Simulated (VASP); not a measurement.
# Sn2Ru (P4_2/mnm) in VASP: single point with r2SCAN

Aim: the single point of Sn2Ru with r2SCAN.

All numbers are computed with VASP 6.6.1; they aren't measurements. Logs are shortened: lines on timing, memory, paths and dates and some standing lists are left out, and cuts for length are marked.

## Step 1: The cell of the first run

Symmetry: P4_2/mnm, No. 136, tetragonal system. The conventional cell has a = 6.573 Å, b = 6.573 Å, c = 3.306 Å, α = 90.00°, β = 90.00°, γ = 90.00°. Within 3.4 Å of Sn (site symmetry m2m) lie 3 Ru at 2.60 to 2.63 Å and 2 Sn at 3.31 Å. Ru (site symmetry mmm) has 6 Sn at 2.60 to 2.63 Å and 2 Ru at 3.31 Å within 3.4 Å.

## Step 2: Single point, r2SCAN

POSCAR reads:

```
Sn2Ru
1.0
    6.5728144593      0.0000000000      0.0000000000
    0.0000000000      6.5728144593      0.0000000000
    0.0000000000      0.0000000000      3.3059393178
Sn Ru
4 2
Direct
    0.2801443396      0.2801443396      0.0000000000
    0.2198556604      0.7801443396      0.5000000000
    0.7198556604      0.7198556604      0.0000000000
    0.7801443396      0.2198556604      0.5000000000
    0.0000000000      0.0000000000      0.0000000000
    0.5000000000      0.5000000000      0.5000000000
```

INCAR.step1 reads:

```
SYSTEM = Sn2Ru
  PREC = Accurate
  ENCUT = 520
  ISMEAR = 0
  SIGMA = 0.1
  LREAL = .FALSE.
  LASPH = .TRUE.
  NELM = 100
  NBANDS = 51
  GGA = PE
  ALGO = Normal
  EDIFF = 1E-4
  LWAVE = .TRUE.
  LCHARG = .FALSE.
```

INCAR.step2 reads:

```
SYSTEM = Sn2Ru
  PREC = Accurate
  ENCUT = 520
  EDIFF = 1E-6
  ISMEAR = 0
  SIGMA = 0.1
  LREAL = .FALSE.
  LASPH = .TRUE.
  NELM = 100
  ALGO = Normal
  ISIF = 2
  LWAVE = .FALSE.
  LCHARG = .FALSE.
  METAGGA = R2SCAN
  LMIXTAU = .TRUE.
  NBANDS = 51
  ISTART = 1
```

KPOINTS reads:

```
regular mesh
0
G
  6 6 12
  0 0 0
```

Potentials or basis: VASP PAW PBE potentials, release 64 (Sn_d, Ru_pv).

The run is started by

```sh
$ cat potpaw_PBE.64/Sn_d/POTCAR potpaw_PBE.64/Ru_pv/POTCAR > POTCAR
$ cp INCAR.step1 INCAR
$ mpirun -np 1 vasp_std > vasp.out
$ cp INCAR.step2 INCAR
$ mpirun -np 1 vasp_std > vasp.out
```

OUTCAR:

```text
SYSTEM = Sn2Ru
   PREC = Accurate
   ENCUT = 520
   EDIFF = 1E-6
   ISMEAR = 0
   LREAL = .FALSE.
   LASPH = .TRUE.
   NELM = 100
   ISIF = 2
   METAGGA = R2SCAN
   ISTART = 1

 ion  position               nearest neighbor table
   1  0.280  0.280  0.000-   5 2.60   6 2.63   6 2.63   4 3.70   2 3.70   4 3.70   2 3.70   2 3.70
                             2 3.70   4 3.70   4 3.70
   2  0.220  0.780  0.500-   6 2.60   5 2.63   5 2.63   3 3.70   1 3.70   3 3.70   1 3.70   1 3.70
                             1 3.70   3 3.70   3 3.70
   3  0.720  0.720  0.000-   5 2.60   6 2.63   6 2.63   4 3.70   2 3.70   4 3.70   2 3.70   4 3.70
                             4 3.70   2 3.70   2 3.70
   4  0.780  0.220  0.500-   6 2.60   5 2.63   5 2.63   3 3.70   1 3.70   3 3.70   1 3.70   3 3.70
                             3 3.70   1 3.70   1 3.70
   5  0.000  0.000  0.000-   1 2.60   3 2.60   2 2.63   4 2.63   2 2.63   4 2.63
   6  0.500  0.500  0.500-   2 2.60   4 2.60   3 2.63   1 2.63   1 2.63   3 2.63

  LATTYP: Found a simple tetragonal cell.
 ALAT       =     6.5728144593
 C/A-ratio  =     0.5029716476

  Lattice vectors:

 A1 = (   6.5728144593,   0.0000000000,   0.0000000000)
 A2 = (   0.0000000000,   6.5728144593,   0.0000000000)
 A3 = (   0.0000000000,   0.0000000000,   3.3059393178)

Analysis of symmetry for initial positions (statically):
=====================================================================
 Subroutine PRICEL returns:
 Original cell was already a primitive cell.

 Routine SETGRP: Setting up the symmetry group for a
 simple tetragonal supercell.

 Subroutine GETGRP returns: Found 16 space group operations
 (whereof  8 operations were pure point group operations)
 out of a pool of 16 trial point group operations.

The static configuration has the point symmetry D_2h.
 The point group associated with its full space group is D_4h.

Analysis of symmetry for dynamics (positions and initial velocities):
=====================================================================
 Subroutine PRICEL returns:
 Original cell was already a primitive cell.

 Routine SETGRP: Setting up the symmetry group for a
 simple tetragonal supercell.

 Subroutine GETGRP returns: Found 16 space group operations
 (whereof  8 operations were pure point group operations)
 out of a pool of 16 trial point group operations.

The dynamic configuration has the point symmetry D_2h.
 The point group associated with its full space group is D_4h.

 Subroutine INISYM returns: Found 16 space group operations
 (whereof  8 operations are pure point group operations),
 and found     1 'primitive' translations

[... 107 lines left out ...]
   NFREE  =      0    steps in history (QN), initial steepest desc. (CG)
   ISIF   =      2    stress and relaxation
   ISYM   =      2    0-nonsym 1-usesym 2-fastsym
   POTIM  = 0.5000    time-step for ionic-motion
   TEBEG  =    0.0;   TEEND  =   0.0 temperature during run
   PSTRESS=    0.0 pullay stress
   NELECT =      84.0000    total number of electrons
   NUPDOWN=      -1.0000    fix difference up-down
   EMIN   =  10.00;   EMAX   =-10.00  energy-range for DOS
   EFERMI =   0.00;   METHOD = LEGACY
   ISMEAR =     0;   SIGMA  =   0.10  broadening in eV -4-tet -1-fermi 0-gaus
   EFERMI_NEDOS =   21; number of points for ismear=-14 and -15
   IALGO  =     38    algorithm
   IMIX   =      4    mixing-type and parameters
     AMIX     =   0.40;   BMIX     =  1.00
     AMIX_MAG =   1.60;   BMIX_MAG =  1.00
  volume/ion in A,a.u.               =      23.80       160.64
  Fermi-wavevector in a.u.,A,eV,Ry     =   1.371625  2.591995 25.597390  1.881355
  Thomas-Fermi vector in A             =   2.497305
   LORBIT       =      0    0 simple, 1 ext, 2 COOP (PROOUT), +10 PAW based schemes
   METAGGA = R2SCAN    functional components
   LHFCALC =     F    Hartree Fock is set to
   AEXX    =    0.0000 exact exchange contribution
   IVDW    =     0    specifies the selected vdW correction
   LEPSILON=     F    determine dielectric tensor
   LRPA    =     F    only Hartree local field effects (RPA)
 non-spin polarized calculation
 Gauss-broadening in eV      SIGMA  =   0.10
  energy-cutoff  :      520.00
  volume of cell :      142.82
 maximum number of plane-waves:      3876
 NGX is ok and might be reduce to    50
   NGX = 25   NGY = 25   NGZ = 13

 number of electron      83.9999967 magnetization

 Free energy of the ion-electron system (eV)
  ---------------------------------------------------
  ext. energy  EPLUGINS =         0.00000000
  ---------------------------------------------------
  free energy    TOTEN  =      -150.25449347 eV

  energy without entropy =     -150.25053086  energy(sigma->0) =     -150.25251217

 E-fermi :   8.2935     XC(G=0): -11.5352

 val. band max:        8.2799537984   @ k =   0.5000   0.5000   0.1667
 cond. band min:       8.3471577744   @ k =   0.1667   0.0000   0.3333
 fundamental gap:      0.0672039760
 Fermi energy:         8.2935028405

 k-point     1 :       0.0000    0.0000    0.0000
  band No.  band energies     occupation
      1     -35.6950      2.00000
      2     -35.6950      2.00000
      3     -35.6302      2.00000
      4     -35.6302      2.00000
      5     -35.5678      2.00000
      6     -35.5666      2.00000
[... 1285 lines left out ...]
     50      13.3259      0.00000
     51      13.7859      0.00000

 [... further k-points ...]

------------------------ aborting loop because EDIFF is reached ----------------------------------------

  FORCE on cell =-STRESS in cart. coord.  units (eV):
  Direction    XX          YY          ZZ          XY          YZ          ZX
  --------------------------------------------------------------------------------------
  -------------------------------------------------------------------------------------
  Total        0.2559887      0.2559887      0.2727125     -0.0000000      0.0000000      0.0000000
  in kB        2.8716646      2.8716646      3.0592713     -0.0000000      0.0000000      0.0000000
  external PRESSURE =       2.9342002 kB  Pullay stress =       0.0000000 kB

 VOLUME and BASIS-vectors are now :
 -----------------------------------------------------------------------------
  energy-cutoff  :      520.00
  volume of cell :      142.82
      direct lattice vectors                 reciprocal lattice vectors
     6.572814459  0.000000000  0.000000000     0.152141827  0.000000000  0.000000000
     0.000000000  6.572814459  0.000000000     0.000000000  0.152141827  0.000000000
     0.000000000  0.000000000  3.305939318     0.000000000  0.000000000  0.302485891

 POSITION                                       TOTAL-FORCE (eV/Angst)
 -----------------------------------------------------------------------------------
      1.84134      1.84134      0.00000        -0.008433     -0.008433     -0.000000
      1.44507      5.12774      1.65297         0.008433     -0.008433     -0.000000
      4.73148      4.73148      0.00000         0.008433      0.008433      0.000000
      5.12774      1.44507      1.65297        -0.008433      0.008433      0.000000
      0.00000      0.00000      0.00000         0.000000      0.000000     -0.000000
      3.28641      3.28641      1.65297         0.000000      0.000000     -0.000000
 -----------------------------------------------------------------------------------
    total drift:                                0.000000      0.000000      0.000000

  FREE ENERGIE OF THE ION-ELECTRON SYSTEM (eV)
  ---------------------------------------------------
  free  energy   TOTEN  =      -150.2544934732 eV

  energy  without entropy=     -150.2505308589  energy(sigma->0) =     -150.25251217
```

OSZICAR.step1:

```text
N       E                     dE             d eps       ncg     rms          rms(c)
DAV:   1     0.112398707316E+04    0.11240E+04   -0.42007E+04  7543   0.253E+03
DAV:   2     0.123838663553E+03   -0.10001E+04   -0.97894E+03  7148   0.727E+02
DAV:   3    -0.260615751435E+02   -0.14990E+03   -0.14499E+03  7656   0.231E+02
DAV:   4    -0.353383319166E+02   -0.92768E+01   -0.90806E+01  8309   0.602E+01
DAV:   5    -0.356743844510E+02   -0.33605E+00   -0.33502E+00  9526   0.113E+01    0.117E+01
DAV:   6    -0.345516904301E+02    0.11227E+01   -0.98760E-01  7981   0.637E+00    0.616E+00
DAV:   7    -0.342166743377E+02    0.33502E+00   -0.15237E+00  8560   0.821E+00    0.175E+00
DAV:   8    -0.341967267701E+02    0.19948E-01   -0.22761E-01  8094   0.341E+00    0.614E-01
DAV:   9    -0.341970772086E+02   -0.35044E-03   -0.16612E-02  8667   0.105E+00    0.185E-01
DAV:  10    -0.341975032437E+02   -0.42604E-03   -0.13177E-03  7630   0.206E-01    0.635E-02
DAV:  11    -0.341975329312E+02   -0.29687E-04   -0.28479E-04  5881   0.136E-01
   1 F= -.34197533E+02 E0= -.34194062E+02  d E =-.694101E-02
```

Wall time 22 min (1 thread of Oxide Virtual Turin-like, shared host); peak memory 0.5 GiB.

Results:

- Free energy: -150.2545 eV
- Pressure: 0.3 GPa
- Largest force: 0.012 eV/Å
- Band gap on the k mesh: zero (bands 42 and 43 overlap by 0.26 eV)

Forces in eV/Å, atoms in the order of the input:
```
Sn  -0.008 -0.008  0.000
Sn   0.008 -0.008  0.000
Sn   0.008  0.008  0.000
Sn  -0.008  0.008  0.000
Ru   0.000  0.000  0.000
Ru   0.000  0.000  0.000
```

Levels at points of the mesh, in eV from the Fermi level:
```
           k point  band 38  band 39  band 40  band 41  band 42  band 43  band 44  band 45  band 46  band 47
(0.00, 0.00, 0.00)    -2.11    -2.11    -2.08    -1.25    -1.25     0.06     1.09     2.87     3.53     3.65
(0.50, 0.00, 0.00)    -2.03    -1.99    -1.99    -1.36    -1.36     0.70     0.70     2.53     2.53     4.97
(0.50, 0.50, 0.00)    -2.11    -1.25    -1.25    -1.14    -1.14     0.46     0.46     2.16     2.16     2.83
(0.00, 0.00, 0.50)    -2.54    -2.17    -2.17    -1.42    -1.42     0.63     0.63     0.75     0.75     2.10
(0.50, 0.00, 0.50)    -2.66    -2.11    -2.11    -0.67    -0.67     0.34     0.34     1.69     1.69     1.73
(0.50, 0.50, 0.50)    -2.32    -2.21    -2.21    -1.31    -1.31     0.37     0.37     2.50     2.50     2.60
```

Caveat: the PAW data sets were made with another functional, which shifts forces and pressure a little; spin-orbit coupling is left out, which moves the levels of the heavy elements.
